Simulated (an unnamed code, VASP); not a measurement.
# ZrN (ZrN strained to the junction's net): VASP beside the unnamed code

Aim: how closely do two programs agree when they are given the same cell, functional and k mesh? The cell is generated by rule, not measured, and may not be a known phase. The structure shown is the end of the unnamed-code relaxation below.

Main program and level: unnamed code; plane waves, with VASP 6.6.1 beside it; PBE.

### 1. The starting structure

It takes space group R-3m (No. 166, trigonal). Conventional cell: a = 3.168 Å, b = 3.168 Å, c = 8.125 Å, α = 90.00°, β = 90.00°, γ = 120.00°. Zr has 6 N at 2.28 Å nearest. Nearest to N lie 6 Zr at 2.28 Å. Farther neighbours and most contacts between anions are not listed.

### 2. The unnamed code: relaxation, PBE

The unnamed code runs on its default PAW (the set named soft_2) files.

This run makes the geometry at which the two programs are then compared.

Input file input.yaml:

```yaml
crystal:
  lattice:
    - [3.168, 0.0, 0.0]
    - [-1.584, 2.7435684792, 0.0]
    - [0.0, 0.0, 8.1126488616]
  atoms:
    - { symbol: Zr, position: [0.0, 0.0, 0.0] }
    - { symbol: "N", position: [0.3333333333, 0.6666666667, 0.1666666667] }
    - { symbol: Zr, position: [0.6666666667, 0.3333333333, 0.3333333333] }
    - { symbol: "N", position: [0.0, 0.0, 0.5] }
    - { symbol: Zr, position: [0.3333333333, 0.6666666667, 0.6666666667] }
    - { symbol: "N", position: [0.6666666667, 0.3333333333, 0.8333333333] }
kpoints:
  mp_grid: { grid: [12, 12, 4] }
scf:
  occupations: { method: fermi_dirac, width: 0.1 }
  max_iter: 150
hamiltonian:
  xc: pbe
relax:
  f_tol: 0.01
  max_steps: 40
  cell: { fix: [a, b, angles] }
```

Started as:

```sh
$ dft run input.yaml --threads 4 --pin off --max-ram 12288MiB --backend cpu --events-out ev --progress --plain --runs-dir out
```

Numbers of over 12 decimals in the logs are rounded to 6 here.

Output:

```text
Engine: dft, aarch64-unknown-linux-gnu
Pseudopotentials: kind: paw
Pseudopotential: Zr, paw, valence charge 12, recommended cutoff 420 eV (normal), Zr.paw
Pseudopotential: N, paw, valence charge 5, recommended cutoff 420 eV (normal), N.paw
Functional definition: PBE
  parameter kappa = 0.804
  parameter beta = 0.066725
  exchange = pbe_x(kappa = kappa, mu = beta*pi^2/3)
  correlation = pbe_c(beta = beta)
Crystal: 6 atoms, lattice volume = 70.512 Å³
Basis set: ecut = 420 eV, 1395 PW (Γ), exchange–correlation on 48×48×120 points (8 copies of the dense FFT grid, shifted against one another)
Bands: 32, of which v1, the nominal top of the filled ones, is band 26 counted from 1 (25 counted from 0)
Symmetry: 36 space group operations
Space group: R-3m (ITA 166), of the structure as read, at distance tolerance 4.1e-5 Å
k-points: 69 of 576
Non-local potential: Zr, projectors of the file, l = 0: 3, l = 1: 2, l = 2: 2, l = 3: 2
Non-local potential: N, projectors of the file, l = 0: 2, l = 1: 2, l = 2: 1
PAW form: soft (Blöchl's): semilocal exchange-correlation on the pseudo side does not see the compensation charge
PAW one-centre angular grid: Zr, 590 points (default); XC on 64 Gauss nodes
PAW one-centre angular grid: N, 110 points (default); XC on 64 Gauss nodes
Initial density: superposition of atomic densities (neutral atoms: chi_scale 0, normalization atom), corrected by the library's trained network
Initial wavefunctions: pseudopotential atomic-orbital guess
Functional: x = pbe(κ = 0.804, μ = 0.219515), c = pbe(β = 0.066725)
SCF iter   1: F=—  HF=-13713.837853 eV  |F-HF|=—  |Δ(HF+E_count)|=         —  Δρ=1.55e-3  dr2=1.59e-3  ethr=1.77e-3  ⟨swp⟩=4.7  Hψ=8494  notcnv=0
preconditioner: auto → Kerker (q_TF=auto, 2.585 Å⁻¹)  [metal: Δε(μ)=0.010 eV  Ē_g=17.519 eV  σ=0.100 eV  W_gap=0.02  n_scr=24 (ndim 8)  ℏωp=29.7 eV  f_vac=0.000  D(μ)=1.87/eV (n_scr^D=4)]
SCF iter   2: F=—  HF=-13713.836043 eV  |F-HF|=—  |Δ(HF+E_count)|=   1.81e-3  Δρ=6.18e-4  dr2=1.58e-4  ethr=3.11e-6  ⟨swp⟩=2.0  Hψ=4485  notcnv=0
SCF iter   3: F=—  HF=-13713.836105 eV  |F-HF|=—  |Δ(HF+E_count)|=   6.15e-5  Δρ=2.77e-4  dr2=3.79e-5  ethr=3.09e-7  ⟨swp⟩=2.1  Hψ=2873  notcnv=0
SCF iter   4: F=—  HF=-13713.836131 eV  |F-HF|=—  |Δ(HF+E_count)|=   2.62e-5  Δρ=4.40e-5  dr2=1.12e-6  ethr=7.43e-8  ⟨swp⟩=3.0  Hψ=4205  notcnv=0
SCF iter   5: F=—  HF=-13713.836131 eV  |F-HF|=—  |Δ(HF+E_count)|=   2.74e-8  Δρ=1.40e-5  dr2=1.32e-7  ethr=2.19e-9  ⟨swp⟩=2.0  Hψ=3102  notcnv=0
SCF iter   6: F=-13713.836131 eV  HF=-13713.836131 eV  |F-HF|=6.64e-10  |Δ(HF+E_count)|=   2.26e-8  Δρ=3.01e-6  dr2=3.76e-9  ethr=1.96e-10  ⟨swp⟩=4.0  Hψ=6844  notcnv=0
SCF 1 converged in 6 iterations: F = -13713.836131 eV  dr2 = 3.76e-9
  greatest PAW one-centre occupation: 0.996 electrons in one spin orbital (limit 2), on the Zr atom at site 4 (counted from 0), in its partial waves of l = 0
relax step   1: F+E_penalty+E_count = -13713.83613110 eV  Δ(F+E_penalty+E_count) = +0.000e0 eV  max|allowed force component| = 6.076e-27 eV/Å  Δτ_max = 0.0000 Å  P = +8.378 GPa  Ω = 70.512 Å³  fix = [a, b, alpha, beta, gamma]  reactions: a +12.227, b +12.227 GPa  (6 SCF iters, dr2 threshold 1.00e-7 eV, accepted)
[...]
relax step   2: F+E_penalty+E_count = -13713.83573058 eV  Δ(F+E_penalty+E_count) = +4.005e-4 eV  max|allowed force component| = 4.740e-26 eV/Å  Δτ_max = 0.0000 Å  P = +7.581 GPa  Ω = 70.709 Å³  energy of the carried Pulay correction = -4.489e-4 eV  fix = [a, b, alpha, beta, gamma]  reactions: a +11.671, b +11.671 GPa  (4 SCF iters, dr2 threshold 6.00e-7 eV, accepted)
[...]
relax step   3: F+E_penalty+E_count = -13713.83611397 eV  Δ(F+E_penalty+E_count) = -3.834e-4 eV  max|allowed force component| = 2.955e-27 eV/Å  Δτ_max = 0.0000 Å  P = +7.953 GPa  Ω = 70.617 Å³  energy of the carried Pulay correction = -2.389e-4 eV  fix = [a, b, alpha, beta, gamma]  reactions: a +11.930, b +11.930 GPa  (4 SCF iters, dr2 threshold 6.00e-7 eV, accepted)
[...]
relax step   4: F+E_penalty+E_count = -13713.83631378 eV  Δ(F+E_penalty+E_count) = -1.998e-4 eV  max|allowed force component| = 1.691e-28 eV/Å  Δτ_max = 0.0000 Å  P = +7.958 GPa  Ω = 70.617 Å³  fix = [a, b, alpha, beta, gamma]  reactions: a +11.933, b +11.933 GPa  stress off target by 7.59e-3 GPa on what of the cell is left free  SCF on the basis re-selected at this cell (its energy is not comparable with the rows above)  (5 SCF iters)
basis re-selected at this cell: Δ(F+E_penalty+E_count) = -1.998e-4 eV, ΔP = +0.005 GPa vs the last step (what re-selecting the basis moved, of the pressure what is left beyond the Pulay correction that the steps carried, after the strain that the cell walked since its last selection, with what the two solves' SCF thresholds leave and, on support functions, any second-order correction that the steps lacked; it is no m [...]
SCF converged after 5 iterations
Free energy (F): -13713.836314 eV
Harris-Foulkes:  -13713.836314 eV  (|F-HF|=7.28e-12)
Internal energy: -13713.774819 eV  (E = F + TS)
E sigma→0 (E₀):  -13713.805566 eV
Entropy (-TS):   -0.061495 eV (-10.249 meV/atom)
Fermi energy:    18.087360 eV
--- Per-component energies (eV) ---
  E_band       = -55.623958
  E_kinetic    = 1408.011829
  E_local      = -1827.523357  (includes V_loc(G=0)·N_el)
  E_nonlocal   = 369.768368
  E_hartree    = 551.938805
  E_xc         = -674.424049
  E_vxc        = -814.424878  (∫ρ·V_xc dr)
  E_paw        = -9241.680229  (= ΣΔE_a)
  E_vpaw       = -295.333865  (= ΣTr[D̂ρ^β])
  E_aug_tail   = 0.000341  (compensation charges beyond the density's cutoff)
  E_ewald      = -4299.866526
  E_smearing   = -0.061495  (= −TS)
  E_closure    = 0.000000  (closes the sum)
  Σ components = -13713.836314   (vs F -13713.836314, Δ=0.00e0)
--- Forces (eV/Å), atoms counted from 1 ---
  atom   1  Zr     0.00000000     0.00000000     0.00000000
  atom   2  N     -0.00000000     0.00000000     0.00000000
  atom   3  Zr    -0.00000000    -0.00000000    -0.00000000
  atom   4  N     -0.00000000     0.00000000     0.00000000
  atom   5  Zr     0.00000000     0.00000000     0.00000000
  atom   6  N     -0.00000000    -0.00000000     0.00000000
  max |Σ_I F_I| component: 1.37e-28 eV/Å
--- Stress (GPa, compression-positive) ---
       11.933074      -0.000000       0.000000
       -0.000000      11.933074       0.000000
       -0.000000       0.000000       0.007586
  P = ⅓ Tr σ = 7.9579 GPa (79.579 kbar)
--- Relaxed structure (3 steps of the walk, 3 accepted, 1 SCFs on fresh bases) ---
  F+E_penalty+E_count = -13713.83631378 eV   max|allowed force component| = 1.691e-28 eV/Å   (the final SCF, on the basis selected at the relaxed cell)
  cell:  # Å, volume = 70.6169 Å³
    - [3.168000, 0, 0]
    - [-1.584000, 2.743568, 0]
    - [0, 0, 8.124708]
  atoms:
    - { symbol: Zr, position: [0, 0, 0] }
    - { symbol: N, position: [0.333333, 0.666667, 0.166667] }
    - { symbol: Zr, position: [0.666667, 0.333333, 0.333333] }
    - { symbol: N, position: [0, 0, 0.500000] }
    - { symbol: Zr, position: [0.333333, 0.666667, 0.666667] }
    - { symbol: N, position: [0.666667, 0.333333, 0.833333] }
```

Wall time 6.1 s (4 threads of Arm Neoverse V2, shared host); peak memory 0.47 GiB.

Reading the cycles: dr2 is the Hartree energy of the density residual (eV), the measure of convergence; HF is the Harris–Foulkes estimate of the energy, which meets the free energy F at convergence.

### 3. VASP: single point, PBE

The same cell, functional, mesh and smearing now go to VASP, with its own data sets.

Lines of VASP's logs that name or quote its potential files are left out.

Input file INCAR:

```
SYSTEM = ZrN
PREC = Accurate
ENCUT = 600
EDIFF = 1E-06
NELM = 120
ISMEAR = -1
SIGMA = 0.1
LREAL = .FALSE.
ALGO = Normal
GGA = PE
NBANDS = 31
LASPH = .TRUE.
LORBIT = 11
LWAVE = .FALSE.
LCHARG = .FALSE.
ISIF = 2
GGA_COMPAT = .FALSE.
KPAR = 2
```

Input file POSCAR:

```
ZrN
1.0
    3.1680000000      0.0000000000      0.0000000000
   -1.5840000000      2.7435684792      0.0000000000
    0.0000000000      0.0000000000      8.1247076600
Zr N
3 3
Direct
    0.0000000000      1.0000000000      1.0000000000
    0.6666666667      0.3333333333      0.3333333333
    0.3333333333      0.6666666667      0.6666666667
    0.3333333333      0.6666666667      0.1666666667
    0.0000000000      1.0000000000      0.5000000000
    0.6666666667      0.3333333333      0.8333333333
```

Input file KPOINTS:

```
Automatic mesh
0
Gamma
12 12 4
0 0 0
```

The projector-augmented-wave data sets are Zr_sv and N (PBE family, release 64).

Started as:

```sh
$ mpirun -np 2 vasp_std
```

Output:

```text
[banner, memory and clock lines left out]
running    2 mpi-ranks, on    1 nodes
 distrk:  each k-point on    1 cores,    2 groups
 distr:  one band on    1 cores,    1 groups

 POSCAR found type information on POSCAR ZrN
 POSCAR found :  2 types and       6 ions
 LDA part: xc-table for (Slater+PW92), standard interpolation
 POSCAR, INCAR and KPOINTS ok, starting setup
 FFT: planning ... GRIDC
 FFT: planning ... GRID_SOFT
 FFT: planning ... GRID
 WAVECAR not read
 entering main loop
       N       E                     dE             d eps       ncg     rms          rms(c)
DAV:   1     0.539932206559E+03    0.53993E+03   -0.30814E+04  4278   0.188E+03
DAV:   2    -0.242656895784E+02   -0.56420E+03   -0.54950E+03  5052   0.504E+02
DAV:   3    -0.690912977523E+02   -0.44826E+02   -0.44464E+02  6656   0.125E+02
DAV:   4    -0.713336030884E+02   -0.22423E+01   -0.22395E+01  6408   0.238E+01
DAV:   5    -0.713809067326E+02   -0.47304E-01   -0.47299E-01  5852   0.355E+00    0.395E+01
DAV:   6    -0.610595174173E+02    0.10321E+02   -0.63584E+01  4948   0.406E+01    0.169E+01
DAV:   7    -0.610432861170E+02    0.16231E-01   -0.56176E+00  6753   0.108E+01    0.961E+00
DAV:   8    -0.610269802670E+02    0.16306E-01   -0.31424E-01  5174   0.375E+00    0.978E-01
DAV:   9    -0.610167804335E+02    0.10200E-01   -0.13140E-01  5881   0.151E+00    0.678E-01
DAV:  10    -0.610160876661E+02    0.69277E-03   -0.17059E-02  5417   0.874E-01    0.177E-01
DAV:  11    -0.610161647476E+02   -0.77082E-04   -0.65791E-04  6510   0.194E-01    0.446E-02
DAV:  12    -0.610161411218E+02    0.23626E-04   -0.53062E-05  5784   0.439E-02    0.144E-02
DAV:  13    -0.610161413361E+02   -0.21425E-06   -0.30462E-06  4352   0.123E-02
   1 F= -.61016141E+02 E0= -.60985406E+02  d E =-.614713E-01
```

Parts of OUTCAR (step 3):

```text
ion  position               nearest neighbor table
   1  0.000  0.000  0.000-   4 2.28   6 2.28   6 2.28   4 2.28   6 2.28   4 2.28   2 3.27   3 3.27
                             3 3.27   2 3.27   2 3.27   3 3.27
   2  0.667  0.333  0.333-   4 2.28   4 2.28   4 2.28   5 2.28   5 2.28   5 2.28   1 3.27   1 3.27
                             1 3.27   3 3.27   3 3.27   3 3.27
   3  0.333  0.667  0.667-   6 2.28   6 2.28   6 2.28   5 2.28   5 2.28   5 2.28   1 3.27   1 3.27
                             1 3.27   2 3.27   2 3.27   2 3.27
   4  0.333  0.667  0.167-   2 2.28   2 2.28   2 2.28   1 2.28   1 2.28   1 2.28
   5  0.000  0.000  0.500-   2 2.28   3 2.28   2 2.28   3 2.28   2 2.28   3 2.28
   6  0.667  0.333  0.833-   3 2.28   3 2.28   3 2.28   1 2.28   1 2.28   1 2.28

  LATTYP: Found a hexagonal cell.
 ALAT       =     3.1680000000
 C/A-ratio  =     2.5646173169

 Subroutine GETGRP returns: Found 12 space group operations
 (whereof 12 operations were pure point group operations)

The static configuration has the point symmetry D_3d.

 Found     69 irreducible k-points:

   k-points           NKPTS =     69   k-points in BZ     NKDIM =     69   number of bands    NBANDS=     31

   dimension x,y,z NGX =    28 NGY =   28 NGZ =   70
   dimension x,y,z NGXF=    56 NGYF=   56 NGZF=  140

   ENCUT  =  600.0 eV  44.10 Ry    6.64 a.u.   6.33  6.33 16.23*2*pi/ulx,y,z

   NELECT =      51.0000    total number of electrons

 k-points in reciprocal lattice and weights: Automatic mesh
   0.00000000  0.00000000  0.00000000       0.002
   0.08333333  0.00000000  0.00000000       0.010
   0.16666667  0.00000000  0.00000000       0.010
   0.25000000 -0.00000000  0.00000000       0.010
   0.33333333  0.00000000  0.00000000       0.010
   0.41666667  0.00000000  0.00000000       0.010
   0.50000000 -0.00000000  0.00000000       0.005
   0.08333333  0.08333333  0.00000000       0.010
   0.16666667  0.08333333  0.00000000       0.021
[...]
0.33333333  0.25000000  0.50000000       0.021
   0.33333333  0.33333333  0.50000000       0.003

 average (electrostatic) potential at core
       1 -71.9408       2 -71.9408       3 -71.9408       4 -57.2649       5 -57.2649
       6 -57.2649

 E-fermi :  12.2382

 k-point     1 :       0.0000    0.0000    0.0000
  band No.  band energies     occupation
    ...
     23       9.6757      2.00000
     24       9.6757      2.00000
     25      11.4185      1.99945
     26      12.0513      1.73267
     27      12.0513      1.73267
     28      13.6840      0.00000
     29      13.6840      0.00000
     30      13.9438      0.00000
     31      13.9450      0.00000

 k-point     2 :       0.0833    0.0000    0.0000
  band No.  band energies     occupation
    ...
     23       9.1979      2.00000
     24       9.4046      2.00000
     25      11.5804      1.99722
     26      12.1292      1.49694
     27      12.3246      0.59335
     28      12.9118      0.00237
     29      13.4933      0.00001
     30      13.9187      0.00000
     31      14.2426      0.00000

 k-point     3 :       0.1667    0.0000    0.0000
  band No.  band energies     occupation
    ...
     22       7.8616      2.00000
     23       8.4835      2.00000
     24       8.8380      2.00000
     25      11.7066      1.99023
     26      11.8275      1.96763
     27      12.5784      0.06447
     28      12.9913      0.00107
     29      13.6725      0.00000
     30      13.8912      0.00000
     31      15.0126      0.00000

  Total        5.3323037      5.3323037      0.0825818      0.0000000      0.0000000      0.0000000
  in kB      120.9808788    120.9808788      1.8736395      0.0000000      0.0000000      0.0000000
  external PRESSURE =      81.2784657 kB  Pullay stress =       0.0000000 kB

  energy-cutoff  :      600.00
  volume of cell :       70.62
      direct lattice vectors                 reciprocal lattice vectors
     3.168000000  0.000000000  0.000000000     0.315656566  0.182244403  0.000000000
    -1.584000000  2.743568479  0.000000000     0.000000000  0.364488806  0.000000000
     0.000000000  0.000000000  8.124707660     0.000000000  0.000000000  0.123081352

 POSITION                                       TOTAL-FORCE (eV/Angst)
 -----------------------------------------------------------------------------------
      0.00000      0.00000      0.00000         0.000000      0.000000     -0.000000
      1.58400      0.91452      2.70824        -0.000000      0.000000     -0.000000
     -0.00000      1.82905      5.41647         0.000000     -0.000000     -0.000000
     -0.00000      1.82905      1.35412        -0.000000      0.000000      0.000000
      0.00000      0.00000      4.06235        -0.000000      0.000000     -0.000000
      1.58400      0.91452      6.77059        -0.000000      0.000000     -0.000000
 -----------------------------------------------------------------------------------
    total drift:                               -0.000000      0.000000      0.000000

  FREE ENERGIE OF THE ION-ELECTRON SYSTEM (eV)
  ---------------------------------------------------
  free  energy   TOTEN  =       -61.0161413361 eV

  energy  without entropy=      -60.9546700263  energy(sigma->0) =      -60.98540568

 total charge
# of ion       s       p       d       tot
------------------------------------------
    1        2.165   6.038   1.702   9.905
    2        2.165   6.038   1.702   9.905
    3        2.165   6.038   1.702   9.905
    4        1.242   2.481   0.000   3.723
    5        1.242   2.481   0.000   3.723
    6        1.242   2.481   0.000   3.723
--------------------------------------------------
tot         10.221  25.556   5.107  40.885

[... 3 further parts left out ...]
```

The run ends at a pressure of 8.13 GPa.

### 4. Comparison

Known differences besides the potentials themselves: the cutoff is 420 eV in the unnamed code and 600 eV in VASP; the unnamed code's pressure holds a Pulay correction, VASP's none. Total energies have different zeros and are not compared.

Both answers:

| quantity | unnamed code | VASP | difference |
| --- | --- | --- | --- |
| pressure (GPa) | 7.96 | 8.13 | -0.17 |

### 5. Summary of results

- difference in pressure (single point, PBE): -0.17 GPa

The difference in pressure is -0.17 GPa (single point, PBE), within the 1 GPa picked in this series as the mark of a large difference. Such differences can come from data sets, numerical settings and the points named under the comparisons, not from the functional's error against experiment.

[Lines on the potential files, build, host, timing and source positions are cut from VASP's logs without a mark.]

[Logs are printed without paths, hosts, clocks, repeated set-up lines and the standing remarks that a program may print on its own settings, such as how far it seeks lower states.]

[Hosts, paths, dates, database ids (printed as entryN), source tags and the programs' standing remarks are cut or masked in the printed files.]

[VASP runs that did not converge can be left out without a line of their own.]
